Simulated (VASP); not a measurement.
Input for VASP

INCAR:
```
SYSTEM = Li2S
PREC = Accurate
ENCUT = 520
EDIFF = 1E-6
NELM = 5
ALGO = Normal
LREAL = .FALSE.
LASPH = .TRUE.
ISMEAR = 0
SIGMA = 0.05
GGA = PE
LWAVE = .FALSE.
LCHARG = .FALSE.
ISIF = 2
```

File KPOINTS:
```
Automatic mesh
0
Gamma
5 5 5
0 0 0
```

**POSCAR**
```
Li2S
1
    0.0000000000     2.9172000000     2.9172000000
    2.9172000000     0.0000000000     2.9172000000
    2.9172000000     2.9172000000     0.0000000000
Li S
2 1
Direct
  0.2500000000   0.2500000000   0.2500000000
  0.7500000000   0.7500000000   0.7500000000
  0.0000000000   0.0000000000   0.0000000000
```

POTCAR, in this order: Li_sv S (PBE.64 set). Program: vasp_std.

What VASP printed:

File standard output:
```
 POSCAR found type information on POSCAR LiS
 POSCAR found :  2 types and       3 ions
 Reading from existing POTCAR
 Reading from existing POTCAR
 LDA part: xc-table for (Slater+PW92), standard interpolation
 POSCAR, INCAR and KPOINTS ok, starting setup
 WAVECAR not read
 entering main loop
       N       E                     dE             d eps       ncg     rms          rms(c)
DAV:   1     0.393318970850E+02    0.39332E+02   -0.54990E+03   200   0.115E+03
DAV:   2    -0.692210866971E+01   -0.46254E+02   -0.44304E+02   288   0.188E+02
DAV:   3    -0.120153208239E+02   -0.50932E+01   -0.50788E+01   310   0.565E+01
DAV:   4    -0.122804182211E+02   -0.26510E+00   -0.26489E+00   334   0.127E+01
DAV:   5    -0.122855304643E+02   -0.51122E-02   -0.51120E-02   276   0.174E+00

 -----------------------------------------------------------------------------
|                                                                             |
|           W    W    AA    RRRRR   N    N  II  N    N   GGGG   !!!           |
|           W    W   A  A   R    R  NN   N  II  NN   N  G    G  !!!           |
|           W    W  A    A  R    R  N N  N  II  N N  N  G       !!!           |
|           W WW W  AAAAAA  RRRRR   N  N N  II  N  N N  G  GGG   !            |
|           WW  WW  A    A  R   R   N   NN  II  N   NN  G    G                |
|           W    W  A    A  R    R  N    N  II  N    N   GGGG   !!!           |
|                                                                             |
|     The electronic self-consistency was not achieved in the given           |
|     number of steps (NELM). The forces and other quantities evaluated       |
|     might not be reliable so examine the results carefully. If you find     |
|     spurious results, we suggest increasing NELM, if you were close to      |
|     convergence or switching to a different ALGO or adjusting the           |
|     density mixing parameters otherwise.                                    |
|                                                                             |
 -----------------------------------------------------------------------------

   1 F= -.12285530E+02 E0= -.12285530E+02  d E =-.494050E-15
```

### OUTCAR
```
------------------------ aborting loop EDIFF was not reached (unconverged)  ----------------------------
  FORCE on cell =-STRESS in cart. coord.  units (eV):
  Direction    XX          YY          ZZ          XY          YZ          ZX
  --------------------------------------------------------------------------------------
  Total        6.0649375      6.0649375      6.0649375      0.0000000      0.0000000      0.0000000
  in kB      195.7078754    195.7078754    195.7078754      0.0000000      0.0000000      0.0000000
  external PRESSURE =     195.7078754 kB  Pullay stress =       0.0000000 kB
  volume of cell :       49.65
      direct lattice vectors                 reciprocal lattice vectors
     0.000000000  2.917200000  2.917200000    -0.171397230  0.171397230  0.171397230
     2.917200000  0.000000000  2.917200000     0.171397230 -0.171397230  0.171397230
     2.917200000  2.917200000  0.000000000     0.171397230  0.171397230 -0.171397230
 POSITION                                       TOTAL-FORCE (eV/Angst)
 -----------------------------------------------------------------------------------
      1.45860      1.45860      1.45860        -0.000000     -0.000000      0.000000
      4.37580      4.37580      4.37580         0.000000      0.000000      0.000000
      0.00000      0.00000      0.00000         0.000000      0.000000     -0.000000
 -----------------------------------------------------------------------------------
    total drift:                                0.000000     -0.000000      0.000000
  FREE ENERGIE OF THE ION-ELECTRON SYSTEM (eV)
  ---------------------------------------------------
  free  energy   TOTEN  =       -12.2855304643 eV

  energy  without entropy=      -12.2855304643  energy(sigma->0) =      -12.28553046
```
(Selected blocks of OUTCAR.)

**Question.** Read the log: what went wrong, and how is it fixed?

**Answer.** The cause: NELM is too small, so the electronic loop ends before EDIFF is met. Convergence was not reached. Against the sound run, the energy per atom (σ→0) falls by 0.105 eV/atom; the pressure rises by 22.03 GPa; the band gap rises by 0.68 eV. To mend it, set NELM = 100.

The mended run (PBE GGA, plane waves, VASP's PBE PAW potentials (set 64)) converges, and its OSZICAR ends with
```
   1 F= -.11970182E+02 E0= -.11970182E+02  d E =-.179657E-12
```

The compound is Li2S in the antifluorite structure. The cell was not relaxed at this level.
